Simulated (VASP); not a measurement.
```
MoTe2
1.0
    1.77074    -3.06700     0.00000
    1.77074     3.06700     0.00000
    0.00000     0.00000    14.04516
Te Mo
4 2
Direct
  0.34220   0.66650   0.88056
  0.64276   0.32762   0.38015
  0.69220   0.37827   0.12094
  0.32573   0.64125   0.61761
  0.32584   0.64752   0.25363
  0.67127   0.33884   0.74710
```

The numbers are results of PBE GGA, VASP's PBE PAW potentials (set 64) (plane waves; VASP), not measurements. Settings: 300 eV cut-off, 7×7×2 Γ-centred mesh, Fermi-Dirac smearing of 0.050 eV, potentials Te Mo_sv.

At this cut-off the stress carries a Pulay error, which pulls relaxed volumes low.

**Question.** The ions are relaxed. Give the cell that the relaxation ends in.

**Answer.** 
```
MoTe2
1.0
    1.77074    -3.06700     0.00000
    1.77074     3.06700     0.00000
    0.00000     0.00000    14.04516
Te Mo
4 2
Cartesian
  1.76742   1.01278  12.34670
  1.77399  -1.01272   5.31684
  1.77411  -1.01276   1.69856
  1.76739   1.01280   8.72819
  1.77404   1.03167   3.50770
  1.76746  -1.03178  10.53748
```
Space group Cmcm (63), at a tolerance of 0.03 Å.

**Question.** How much energy does the relaxation gain?

**Answer.** The energy (σ→0) changes by -35.4 meV/atom, in 25 ionic steps.

```
step  E(σ→0) (eV)  max force (eV/Å)  pressure (GPa)  volume (Å³)
----  -----------  ----------------  --------------  -----------
1        -35.8057             1.657            0.30       152.55
2        -35.9729             0.525            0.50       152.55
3        -35.9744             0.473            0.55       152.55
4        -36.0005             0.365            0.99       152.55
5        -36.0020             0.368            1.14       152.55
6        -36.0145             0.143            1.34       152.55
7        -36.0161             0.110            1.48       152.55
8        -36.0172             0.038            1.28       152.55
9        -36.0173             0.044            1.20       152.55
10       -36.0174             0.022            1.17       152.55
11       -36.0174             0.023            1.16       152.55
12       -36.0175             0.019            1.16       152.55
13       -36.0176             0.060            1.16       152.55
14       -36.0176             0.057            1.16       152.55
15       -36.0177             0.049            1.17       152.55
16       -36.0179             0.030            1.18       152.55
17       -36.0181             0.032            1.20       152.55
18       -36.0181             0.034            1.21       152.55
19       -36.0182             0.026            1.20       152.55
20       -36.0183             0.021            1.16       152.55
21       -36.0183             0.014            1.16       152.55
22       -36.0183             0.012            1.16       152.55
23       -36.0183             0.010            1.16       152.55
24       -36.0183             0.011            1.16       152.55
25       -36.0183             0.005            1.17       152.55
```

The structure is a typed MoTe2 crystal. In the starting cell atoms are displaced from their ideal sites. This run relaxes the ions in a fixed cell. The run is one of a series of settings (EDIFFG = -0.005, IBRION = 2, NSW = 50 against the base run), some of them coarse on purpose.
